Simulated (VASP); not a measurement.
```yaml
crystal:
  lattice:
    - [0.00000, 2.46731, 2.38796]
    - [2.49685, 0.00000, 2.38796]
    - [2.49685, 2.46731, 0.00000]
  atoms:
    - { symbol: Y, position: [0.00000, 0.00000, 0.00000] }
    - { symbol: N, position: [0.49537, 0.50463, 0.50463] }
```

The base run (VASP): PBE GGA, plane waves, VASP's PBE PAW potentials (set 64). Numerical set-up: 520 eV cut-off, 8×8×8 Γ-centred mesh, Gaussian smearing of 0.050 eV, potentials Y_sv N.

One setting is varied; ΔE counts from the base run. The base run took about 20 core-seconds. The timings are rough (shared machines, no repeats); factors under 2 mean little.

```json
[
 {"setting": "base run", "cost over the base run": "reference", "electronic steps": "13", "ΔE (meV/atom)": "0.0"},
 {"setting": "AMIX = 1.0, BMIX = 0.0001, IMIX = 4", "cost over the base run": "within a factor of 2", "electronic steps": "15", "ΔE (meV/atom)": "0.0"},
 {"setting": "AMIX = 0.2, BMIX = 3.0, IMIX = 4", "cost over the base run": "within a factor of 2", "electronic steps": "19", "ΔE (meV/atom)": "0.0"},
 {"setting": "AMIX = 0.1, BMIX = 3.0, IMIX = 4", "cost over the base run": "within a factor of 2", "electronic steps": "19", "ΔE (meV/atom)": "0.0"},
 {"setting": "AMIX = 0.2, BMIX = 3.0, IMIX = 1", "cost over the base run": "…", "electronic steps": "…", "ΔE (meV/atom)": "0.0"}
]
```

Task: Some entries are withheld; supply them.

Result: 
- AMIX = 0.2, BMIX = 3.0, IMIX = 1, cost over the base run: about 4 times
- AMIX = 0.2, BMIX = 3.0, IMIX = 1, electronic steps: 49

Left out are runs that failed, have no time on record or changed the cell.

The compound is YN in the rock salt structure. The cell was not relaxed at this level, it is distorted from the ideal structure.
